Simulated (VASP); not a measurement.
Ca2ZrN2:

```xyz
5
Lattice="-1.7981 1.7981 5.6438 1.7981 -1.7981 5.6438 1.7981 1.7981 -5.6438" Properties=species:S:1:pos:R:3 pbc="T T T"
Ca    0.0000    0.0000    3.9845
Ca    0.0000    0.0000    7.3031
Zr    0.0000    0.0000    0.0000
N     0.0000    1.7981    0.0000
N     1.7981    0.0000    0.0000
```

The cell was built by a generator and needn't be a form met in nature.

* Program: VASP 6.6.1
* Task: relaxation of cell and atoms
* Functional: PBE
* Potentials or basis: VASP PAW PBE potentials, release 64 (Ca_sv, Zr_sv, N)
* Cutoff: 520 eV
* k mesh: 5 × 5 × 5
* Occupations: gaussian, width 0.15 eV
* Spin: no spin polarisation

At the start: pressure 72.6 GPa; volume 14.60 Å³/atom.

Problem. Where does the relaxation end?

Solution. Over 13 steps the energy falls by 1534.3 meV/atom and the volume is 19.95 Å³/atom (+36.7 %); space group I4/mmm (No. 139, to 0.05 Å).

The path:
```
step  energy change (eV)  largest force (eV/Å)  pressure (GPa)  volume (Å³)
   1              0.0000                0.4547           72.64        72.99
   2             20.8196                1.0741          -16.82       162.70
   3             -4.8869                1.9306          -18.72       131.65
   4             -6.8181                2.0648           -9.47       112.57
   5             -7.0494                2.0118           -1.29       103.75
   6             -7.0537                2.0209           -2.42       104.85
   7             -7.5282                1.2043           -2.13       101.98
   8             -7.6516                0.2457           -1.66        99.87
   9             -7.6519                0.1788           -1.65        99.76
  10             -7.6453                0.0211            2.87        96.65
  11             -7.6634                0.0966            0.30        98.38
  12             -7.6663                0.0911            0.32        98.73
  13             -7.6716                0.0667            0.34        99.75
```

Final structure:
```
CELL_PARAMETERS angstrom
-2.14208 2.14208 5.43497
2.14208 -2.14208 5.43497
2.14208 2.14208 -5.43497
ATOMIC_POSITIONS crystal
Ca 0.36937 0.36937 0.00000
Ca 0.63063 0.63063 0.00000
Zr 0.00000 0.00000 0.00000
N 0.50000 0.00000 0.50000
N 0.00000 0.50000 0.50000
```

Caveat: the k mesh is coarse (spacing up to 0.49 Å⁻¹), so the values aren't converged; the volume moved by over 15 % at a fixed basis, so the end points are rough; the relaxation stopped at a loose force limit of 0.08 eV/Å, so its end isn't a converged minimum.

The PBE cell relaxation behind this (5 atoms in its input) took 3.3 min of wall time on 2 MPI ranks of Intel Xeon Platinum 8488C (Sapphire Rapids). Command: `mpirun -np 2 vasp_std > vasp.out`. The host was shared, so the time is rough.
